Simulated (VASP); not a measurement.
```
CELL_PARAMETERS angstrom
     -1.67932     1.63121     1.60362
      1.67932    -1.63121     1.60362
      1.67932     1.63121    -1.60362
ATOMIC_POSITIONS crystal
  Ta 0.00000 0.00000 0.00000
```

The base run (VASP): PBE GGA, plane waves, VASP's PBE PAW potentials (set 64). Numerical set-up: 400 eV cut-off, 14×14×14 Γ-centred mesh, first-order Methfessel-Paxton smearing of 0.10 eV, potentials Ta_pv.

The base run took about 20 core-seconds. Costs are core time on shared hosts, one run each; read them as rough ratios.

Pressures at a finite cut-off, here 400 eV in the base run, hold a Pulay part. The rows at 520 and 800 eV with the same potential show how little the pressure moves with the cut-off.

| setting | cost over the base run | electronic steps | bands | pressure (GPa) |
|---|---|---|---|---|
| ENCUT = 520, POTCAR Ta (PBE.64 set) | within a factor of 2 | 11 | 6 | 6.73 |
| base run | reference | 11 | 9 | 8.81 |
| ENCUT = 520 | within a factor of 2 | 11 | 9 | 8.85 |
| ENCUT = 800 | about 3 times | 11 | 9 | 8.89 |

Left out are runs that failed, have no time on record or changed the cell.

The compound is Ta in the bcc structure. The cell was not relaxed at this level, it is distorted from the ideal structure.
